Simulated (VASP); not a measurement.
Calculation: PBE GGA, VASP's PBE PAW potentials (set 64) (plane waves; VASP 6.6.1).

VASP ran on this input.

INCAR:
```
ALGO = Normal
EDIFF = 1E-6
ENCUT = 400
GGA = PE
ISIF = 2
ISMEAR = -1
ISPIN = 2
LASPH = T
LCHARG = F
LMAXMIX = 4
LORBIT = 11
LREAL = F
LWAVE = F
NELM = 100
PREC = Accurate
SIGMA = 0.1
SYSTEM = CrO2
```

**POSCAR**
```
CrO2
1
    4.4515180000     0.0000000000     0.0000000000
    0.0000000000     4.4515180000     0.0000000000
    0.0000000000     0.0000000000     2.9418630000
Cr O
2 4
Direct
  0.0000000000   0.0000000000   0.5000000000
  0.5000000000   0.5000000000   0.0000000000
  0.1972600000   0.1972600000   0.0000000000
  0.8027400000   0.8027400000   0.0000000000
  0.3027400000   0.6972600000   0.5000000000
  0.6972600000   0.3027400000   0.5000000000
```

**KPOINTS**
```
Automatic mesh
0
Gamma
  5 5 7
```

POTCAR, in this order: Cr_pv O (PBE.64 set). Program: vasp_std. The INCAR's line for the spin-polarised start is left out here.

Output of the run:

File OUTCAR:
```
 ion  position               nearest neighbor table
   1  0.000  0.000  0.500-   5 1.91   6 1.91   3 1.93   4 1.93   3 1.93   4 1.93
   2  0.500  0.500  0.000-   3 1.91   4 1.91   5 1.93   6 1.93   5 1.93   6 1.93
   3  0.197  0.197  0.000-   2 1.91   1 1.93   1 1.93
   4  0.803  0.803  0.000-   2 1.91   1 1.93   1 1.93
   5  0.303  0.697  0.500-   1 1.91   2 1.93   2 1.93
   6  0.697  0.303  0.500-   1 1.91   2 1.93   2 1.93
  LATTYP: Found a simple tetragonal cell.
 ALAT       =     4.4515180000
 C/A-ratio  =     0.6608673715
 Subroutine PRICEL returns:
 Original cell was already a primitive cell.
 Subroutine GETGRP returns: Found 16 space group operations
The static configuration has the point symmetry D_2h.
 The point group associated with its full space group is D_4h.
The dynamic configuration has the point symmetry D_2h.
The overall configuration has the point symmetry D_2h.
 Subroutine INISYM returns: Found 16 space group operations
 Subroutine IBZKPT returns following result:
 Found     24 irreducible k-points:

 Following reciprocal coordinates:
            Coordinates               Weight
  0.000000  0.000000  0.000000      1.000000
  0.200000  0.000000  0.000000      4.000000
...
```

### OSZICAR
```
       N       E                     dE             d eps       ncg     rms          rms(c)
DAV:   1     0.531900930800E+03    0.53190E+03   -0.24034E+04  2984   0.146E+03
DAV:   2    -0.130669334251E+02   -0.54497E+03   -0.50804E+03  3343   0.461E+02
DAV:   3    -0.650589240045E+02   -0.51992E+02   -0.50828E+02  3264   0.150E+02
DAV:   4    -0.661242844984E+02   -0.10654E+01   -0.10542E+01  3660   0.217E+01
DAV:   5    -0.661471442621E+02   -0.22860E-01   -0.22858E-01  3534   0.312E+00    0.409E+01
DAV:   6    -0.585860426053E+02    0.75611E+01   -0.12775E+02  3417   0.959E+01    0.400E+01
DAV:   7    -0.531423721746E+02    0.54437E+01   -0.88829E+01  3491   0.995E+01    0.186E+01
DAV:   8    -0.510759883792E+02    0.20664E+01   -0.65432E+00  3182   0.219E+01    0.822E+00
DAV:   9    -0.504246128069E+02    0.65138E+00   -0.20507E+00  3783   0.135E+01    0.258E+00
DAV:  10    -0.504519470419E+02   -0.27334E-01   -0.20756E-01  3363   0.350E+00    0.149E+00
DAV:  11    -0.504541089835E+02   -0.21619E-02   -0.38219E-02  3717   0.189E+00    0.726E-01
DAV:  12    -0.504513048104E+02    0.28042E-02   -0.90918E-03  4242   0.872E-01    0.325E-01
DAV:  13    -0.504511363640E+02    0.16845E-03   -0.99350E-04  3525   0.314E-01    0.144E-01
DAV:  14    -0.504510977378E+02    0.38626E-04   -0.84470E-04  3621   0.293E-01    0.776E-02
DAV:  15    -0.504511158936E+02   -0.18156E-04   -0.88602E-05  3522   0.922E-02    0.315E-02
DAV:  16    -0.504511097187E+02    0.61750E-05   -0.18747E-05  3975   0.373E-02    0.115E-02
DAV:  17    -0.504511092995E+02    0.41920E-06   -0.24567E-06  2714   0.149E-02
   1 F= -.50451109E+02 E0= -.50422853E+02  d E =-.565127E-01  mag=     3.9999
```

### OUTCAR
```
------------------------ aborting loop because EDIFF is reached ----------------------------------------
  FORCE on cell =-STRESS in cart. coord.  units (eV):
  Direction    XX          YY          ZZ          XY          YZ          ZX
  --------------------------------------------------------------------------------------
  Total       -3.1972919     -3.1972919     -3.8877617      0.0000000      0.0000000      0.0000000
  in kB      -87.8727377    -87.8727377   -106.8492573      0.0000000      0.0000000      0.0000000
  external PRESSURE =     -94.1982442 kB  Pullay stress =       0.0000000 kB
  volume of cell :       58.30
      direct lattice vectors                 reciprocal lattice vectors
     4.451518000  0.000000000  0.000000000     0.224642470  0.000000000  0.000000000
     0.000000000  4.451518000  0.000000000     0.000000000  0.224642470  0.000000000
     0.000000000  0.000000000  2.941863000     0.000000000  0.000000000  0.339920656
 POSITION                                       TOTAL-FORCE (eV/Angst)
 -----------------------------------------------------------------------------------
      0.00000      0.00000      1.47093         0.000000      0.000000      0.000000
      2.22576      2.22576      0.00000         0.000000      0.000000      0.000000
      0.87811      0.87811      0.00000        -0.082600     -0.082600      0.000000
      3.57341      3.57341      0.00000         0.082600      0.082600      0.000000
      1.34765      3.10387      1.47093         0.082600     -0.082600      0.000000
      3.10387      1.34765      1.47093        -0.082600      0.082600      0.000000
 -----------------------------------------------------------------------------------
    total drift:                                0.000000      0.000000     -0.000000
  FREE ENERGIE OF THE ION-ELECTRON SYSTEM (eV)
  ---------------------------------------------------
  free  energy   TOTEN  =       -50.4511092995 eV

  energy  without entropy=      -50.3945965766  energy(sigma->0) =      -50.42285294

 total charge

# of ion       s       p       d       tot
------------------------------------------
    1        0.357   6.444   3.997  10.798
    2        0.357   6.444   3.997  10.798
    3        1.597   3.465   0.000   5.062
    4        1.597   3.465   0.000   5.062
    5        1.597   3.465   0.000   5.062
    6        1.597   3.465   0.000   5.062
--------------------------------------------------
tot          7.100  26.748   7.993  41.842

 magnetization (x)

# of ion       s       p       d       tot
------------------------------------------
    1        0.024   0.031   2.058   2.113
    2        0.024   0.031   2.058   2.113
    3       -0.003  -0.079   0.000  -0.082
    4       -0.003  -0.079   0.000  -0.082
    5       -0.003  -0.079   0.000  -0.082
    6       -0.003  -0.079   0.000  -0.082
--------------------------------------------------
tot          0.038  -0.255   4.116   3.899
```
(Selected blocks of OUTCAR.)

At this cut-off the stress carries a Pulay error, which pulls relaxed volumes low. The run has a spin-polarised start. Other spin orders were not tried in this run.

The structure comes from a computed database's CrO2 entry (P4_2/mnm); how it stands against other phases isn't given here. The cell was not relaxed at this level. The k-mesh is coarse (spacing up to 0.31 per Å, 2π included), so the numbers may not be converged in it.
